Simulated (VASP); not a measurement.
# MoSeS in VASP: single point with PBEsol

Aim: the single point of MoSeS with PBEsol.

All numbers are computed with VASP 6.6.1; they aren't measurements. Logs are shortened: lines on timing, memory, paths and dates and some standing lists are left out, and cuts for length are marked.

## (1) Starting point

The cell holds a slab with vacuum, 3 atoms: a = 3.236 Å, b = 3.236 Å, c = 24.520 Å, α = 90.00°, β = 90.00°, γ = 120.00°.

The cell was built by a generator and needn't be a form met in nature.

## (2) Single point, PBEsol

INCAR

```
PREC = Accurate
ENCUT = 520
EDIFF = 1E-6
ISMEAR = 0
SIGMA = 0.04
LREAL = False
LASPH = True
NELM = 100
ALGO = Normal
ISIF = 2
LWAVE = False
LCHARG = False
LDIPOL = True
IDIPOL = 3
DIPOL = 0.5 0.5 0.617
GGA = PS
NBANDS = 20
```

KPOINTS

```
Automatic mesh
0
Gamma
  12 12 1
```

POSCAR

```
MoSeS
1.0
    3.2356011325      0.0000000000      0.0000000000
   -1.6178005663      2.8021127773      0.0000000000
    0.0000000000      0.0000000000     24.5200000000
S Mo Se
1 1 1
Direct
    0.0000000000      0.0000000000      0.5534776713
    0.3333333333      0.6666666667      0.6147975939
    0.0000000000      0.0000000000      0.6835215252
```

Potentials or basis: VASP PAW PBE potentials, release 64 (S, Mo_sv, Se).

Started as:

```bash
cat potpaw_PBE.64/S/POTCAR potpaw_PBE.64/Mo_sv/POTCAR potpaw_PBE.64/Se/POTCAR > POTCAR
mpirun -np 1 vasp_std > vasp.out
```

OUTCAR:

```text
PREC = Accurate
   ENCUT = 520
   EDIFF = 1E-6
   ISMEAR = 0
   LREAL = False
   LASPH = True
   NELM = 100
   ISIF = 2
   GGA = PS

 ion  position               nearest neighbor table
   1  0.000  0.000  0.553-   2 2.40   2 2.40   2 2.40
   2  0.333  0.667  0.615-   1 2.40   1 2.40   1 2.40   3 2.52   3 2.52   3 2.52
   3  0.000  0.000  0.684-   2 2.52   2 2.52   2 2.52

  LATTYP: Found a hexagonal cell.
 ALAT       =     3.2356011325
 C/A-ratio  =     7.5781899548

  Lattice vectors:

 A1 = (   3.2356011325,   0.0000000000,   0.0000000000)
 A2 = (  -1.6178005663,   2.8021127773,   0.0000000000)
 A3 = (   0.0000000000,   0.0000000000,  24.5200000000)

Analysis of symmetry for initial positions (statically):
=====================================================================
 Subroutine PRICEL returns:
 Original cell was already a primitive cell.

 Routine SETGRP: Setting up the symmetry group for a
 hexagonal supercell.

 Subroutine GETGRP returns: Found  6 space group operations
 (whereof  6 operations were pure point group operations)
 out of a pool of 24 trial point group operations.

The static configuration has the point symmetry C_3v.

Analysis of symmetry for dynamics (positions and initial velocities):
=====================================================================
 Subroutine PRICEL returns:
 Original cell was already a primitive cell.

 Routine SETGRP: Setting up the symmetry group for a
 hexagonal supercell.

 Subroutine GETGRP returns: Found  6 space group operations
 (whereof  6 operations were pure point group operations)
 out of a pool of 24 trial point group operations.

The dynamic configuration has the point symmetry C_3v.

 Subroutine INISYM returns: Found  6 space group operations
 (whereof  6 operations are pure point group operations),
 and found     1 'primitive' translations

----------------------------------------------------------------------------------------

                                     Primitive cell

  volume of cell :     222.3111

  direct lattice vectors                    reciprocal lattice vectors
     3.235601132  0.000000000  0.000000000     0.309061581  0.178436787  0.000000000
    -1.617800566  2.802112777  0.000000000     0.000000000  0.356873573  0.000000000
     0.000000000  0.000000000 24.520000000     0.000000000  0.000000000  0.040783034

  length of vectors
     3.235601132  3.235601133 24.520000000     0.356873573  0.356873573  0.040783034

  position of ions in fractional coordinates (direct lattice)
     0.000000000  0.000000000  0.553477671
     0.333333333  0.666666667  0.614797594
     0.000000000  0.000000000  0.683521525

  ion indices of the primitive-cell ions
   primitive index   ion index
                 1           1
                 2           2
                 3           3

----------------------------------------------------------------------------------------

 KPOINTS: Automatic mesh

Automatic generation of k-mesh.
 Grid dimensions read from file:
 generate k-points for:   12   12    1

 Generating k-lattice:

  Cartesian coordinates                     Fractional coordinates (reciprocal lattice)
     0.025755132  0.014869732  0.000000000     0.083333333 -0.000000000  0.000000000
     0.000000000  0.029739464  0.000000000     0.000000000  0.083333333  0.000000000
     0.000000000  0.000000000  0.040783034     0.000000000  0.000000000  1.000000000

  Length of vectors
     0.029739464  0.029739464  0.040783034

  Shift w.r.t. Gamma in fractional coordinates (k-lattice)
     0.000000000  0.000000000  0.000000000

 Subroutine IBZKPT returns following result:
 ===========================================

 Found     19 irreducible k-points:

 Following reciprocal coordinates:
            Coordinates               Weight
  0.000000  0.000000  0.000000      1.000000
  0.083333 -0.000000  0.000000      6.000000
  0.166667 -0.000000  0.000000      6.000000
  0.250000 -0.000000  0.000000      6.000000
  0.333333  0.000000  0.000000      6.000000
  0.416667 -0.000000  0.000000      6.000000
[... 11 lines left out ...]
  0.333333  0.250000  0.000000     12.000000
  0.333333  0.333333  0.000000      2.000000
   k-points           NKPTS =     19   k-points in BZ     NKDIM =     19   number of bands    NBANDS=     20
   number of dos      NEDOS =    301   number of ions     NIONS =      3
   total plane-waves  NPLWV = 110592
   dimension x,y,z NGX =    24 NGY =   24 NGZ =  192
   dimension x,y,z NGXF=    48 NGYF=   48 NGZF=  384
   ions per type =               1   1   1
   NGX,Y,Z   is equivalent  to a cutoff of  12.33, 12.33, 13.02 a.u.
   NGXF,Y,Z  is equivalent  to a cutoff of  24.66, 24.66, 26.04 a.u.
 SYSTEM =  unknown system
   PREC   = accura    normal or accurate (medium, high low for compatibility)
   ISTART =      0    job   : 0-new  1-cont  2-samecut
   ICHARG =      2    charge: 1-file 2-atom 10-const
   ISPIN  =      1    spin polarized calculation?
   LNONCOLLINEAR =      F non collinear calculations
   LSORBIT =      F    spin-orbit coupling
   LASPH  =      T    aspherical Exc in radial PAW
   ENCUT  =  520.0 eV  38.22 Ry    6.18 a.u.   6.02  6.02 45.59*2*pi/ulx,y,z
   NELM   =    100;   NELMIN=  2; NELMDL= -5     # of ELM steps
   EDIFF  = 0.1E-05   stopping-criterion for ELM
   LREAL  =      F    real-space projection
   EDIFFG = 0.1E-04   stopping-criterion for IOM
   NSW    =      0    number of steps for IOM
   IBRION =     -1    ionic relax: 0-MD 1-quasi-New 2-CG
   NFREE  =      0    steps in history (QN), initial steepest desc. (CG)
   ISIF   =      2    stress and relaxation
   ISYM   =      2    0-nonsym 1-usesym 2-fastsym
   POTIM  = 0.5000    time-step for ionic-motion
   TEBEG  =    0.0;   TEEND  =   0.0 temperature during run
   PSTRESS=    0.0 pullay stress
   NELECT =      26.0000    total number of electrons
   NUPDOWN=      -1.0000    fix difference up-down
   EMIN   =  10.00;   EMAX   =-10.00  energy-range for DOS
   EFERMI =   0.00;   METHOD = LEGACY
   ISMEAR =     0;   SIGMA  =   0.04  broadening in eV -4-tet -1-fermi 0-gaus
   EFERMI_NEDOS =   21; number of points for ismear=-14 and -15
   IALGO  =     38    algorithm
   IMIX   =      4    mixing-type and parameters
     AMIX     =   0.40;   BMIX     =  1.00
     AMIX_MAG =   1.60;   BMIX_MAG =  1.00
  volume/ion in A,a.u.               =      74.10       500.08
  Fermi-wavevector in a.u.,A,eV,Ry     =   0.800594  1.512903  8.720662  0.640951
  Thomas-Fermi vector in A             =   1.907919
   LORBIT       =      0    0 simple, 1 ext, 2 COOP (PROOUT), +10 PAW based schemes
   GGA     = PS    functional components
   LHFCALC =     F    Hartree Fock is set to
   AEXX    =    0.0000 exact exchange contribution
   IVDW    =     0    specifies the selected vdW correction
   LEPSILON=     F    determine dielectric tensor
   LRPA    =     F    only Hartree local field effects (RPA)
 non-spin polarized calculation
 Gauss-broadening in eV      SIGMA  =   0.04
  energy-cutoff  :      520.00
  volume of cell :      222.31
 maximum number of plane-waves:      6043
   NGX = 13   NGY = 13   NGZ = 91

 dipolmoment           0.000000      0.000000      0.000016 electrons x Angstroem

 number of electron      26.0000002 magnetization

 dipolmoment           0.000000      0.000000     -0.035258 electrons x Angstroem

 Free energy of the ion-electron system (eV)
  ---------------------------------------------------
  ext. energy  EPLUGINS =         0.00000000
  ---------------------------------------------------
  free energy    TOTEN  =       -22.47346543 eV

  energy without entropy =      -22.47346543  energy(sigma->0) =      -22.47346543

 E-fermi :  -2.2429     XC(G=0):  -3.2044

 val. band max:       -2.5694788698   @ k =   0.0000   0.0000   0.0000
 cond. band min:      -1.0721324041   @ k =   0.3333   0.3333   0.0000
 fundamental gap:      1.4973464657
 Fermi energy:        -2.2429389277

 k-point     1 :       0.0000    0.0000    0.0000
  band No.  band energies     occupation
      1     -63.3213      2.00000
      2     -37.5165      2.00000
      3     -37.3141      2.00000
      4     -37.3141      2.00000
      5     -16.9181      2.00000
      6     -15.5339      2.00000
[... 12 lines left out ...]
     19       3.0219      0.00000
     20       3.0923      0.00000

 k-point     2 :       0.0833   -0.0000    0.0000
  band No.  band energies     occupation
      1     -63.3193      2.00000
      2     -37.5121      2.00000
      3     -37.3363      2.00000
      4     -37.3192      2.00000
      5     -16.8177      2.00000
      6     -15.4864      2.00000
[... 12 lines left out ...]
     19       3.2250      0.00000
     20       3.2279      0.00000

 k-point     3 :       0.1667   -0.0000    0.0000
  band No.  band energies     occupation
      1     -63.3136      2.00000
      2     -37.4999      2.00000
      3     -37.3963      2.00000
      4     -37.3329      2.00000
      5     -16.5308      2.00000
      6     -15.3517      2.00000
[... 12 lines left out ...]
     19       3.6152      0.00000
     20       3.6482      0.00000

 k-point     4 :       0.2500   -0.0000    0.0000
  band No.  band energies     occupation
      1     -63.3059      2.00000
      2     -37.4833      2.00000
      3     -37.4772      2.00000
      4     -37.3516      2.00000
      5     -16.1026      2.00000
      6     -15.1539      2.00000
[... 314 lines left out ...]
 k-point    18 :       0.3333    0.2500    0.0000
  band No.  band energies     occupation
      1     -63.2876      2.00000
      2     -37.5815      2.00000
      3     -37.4816      2.00000
      4     -37.4435      2.00000
      5     -14.8552      2.00000
      6     -14.5641      2.00000
[... 12 lines left out ...]
     19       5.2813      0.00000
     20       6.4376      0.00000

 k-point    19 :       0.3333    0.3333    0.0000
  band No.  band energies     occupation
      1     -63.2866      2.00000
      2     -37.5583      2.00000
      3     -37.5183      2.00000
      4     -37.4412      2.00000
      5     -14.7766      2.00000
      6     -14.5195      2.00000
[... 12 lines left out ...]
     19       4.5854      0.00000
     20       6.8199      0.00000

------------------------ aborting loop because EDIFF is reached ----------------------------------------

 vacuum level on the upper side and lower side of the slab       (xc-potential included)        -0.352         0.337

  FORCE on cell =-STRESS in cart. coord.  units (eV):
  Direction    XX          YY          ZZ          XY          YZ          ZX
  --------------------------------------------------------------------------------------
  -------------------------------------------------------------------------------------
  Total       -0.7170559     -0.7170559      0.3590848      0.0000000      0.0000000      0.0000000
  in kB       -5.1677622     -5.1677622      2.5878943      0.0000000      0.0000000      0.0000000
  external PRESSURE =      -2.5825434 kB  Pullay stress =       0.0000000 kB

 VOLUME and BASIS-vectors are now :
 -----------------------------------------------------------------------------
  energy-cutoff  :      520.00
  volume of cell :      222.31
      direct lattice vectors                 reciprocal lattice vectors
     3.235601132  0.000000000  0.000000000     0.309061581  0.178436787  0.000000000
    -1.617800566  2.802112777  0.000000000     0.000000000  0.356873573  0.000000000
     0.000000000  0.000000000 24.520000000     0.000000000  0.000000000  0.040783034

 POSITION                                       TOTAL-FORCE (eV/Angst)
 -----------------------------------------------------------------------------------
      0.00000      0.00000     13.57127         0.000000     -0.000000     -0.171526
     -0.00000      1.86808     15.07484        -0.000000      0.000000      0.101823
      0.00000      0.00000     16.75995         0.000000     -0.000000      0.069703
 -----------------------------------------------------------------------------------
    total drift:                                0.000000     -0.000000      0.000190

  FREE ENERGIE OF THE ION-ELECTRON SYSTEM (eV)
  ---------------------------------------------------
  free  energy   TOTEN  =       -22.4734654258 eV

  energy  without entropy=      -22.4734654258  energy(sigma->0) =      -22.47346543

 vacuum level on the upper side and lower side of the slab         2.716         3.420
```

Run time: 92 s. Hardware: 1 thread of Intel Xeon Platinum 8259CL at 2.50GHz (Skylake/Cascade Lake), shared host; peak memory 0.37 GiB.

Results:

| Item | Value |
| --- | --- |
| Free energy | -22.4735 eV |
| Largest force | 0.172 eV/Å |
| Band gap on the k mesh | 1.50 eV, indirect (least direct gap 1.58 eV) |

Forces on the atoms (eV/Å):
```
S    0.000  0.000 -0.172
Mo   0.000  0.000  0.102
Se   0.000  0.000  0.070
```

Levels at points of the mesh, in eV from the valence-band top:
```csv
k point,band 9,band 10,band 11,band 12,band 13,band 14,band 15,band 16,band 17,band 18
"(0.00, 0.00, 0.00)",-2.63,-1.92,-1.31,-1.31,0.00,2.83,2.83,3.20,3.20,4.85
"(0.50, 0.00, 0.00)",-4.01,-3.11,-1.89,-0.83,-0.68,2.06,2.50,3.70,4.27,5.79
```

Caveat: the PAW data sets were made with another functional, which shifts forces and pressure a little. A hybrid or GW would open this gap; PBEsol tends to underestimate it.
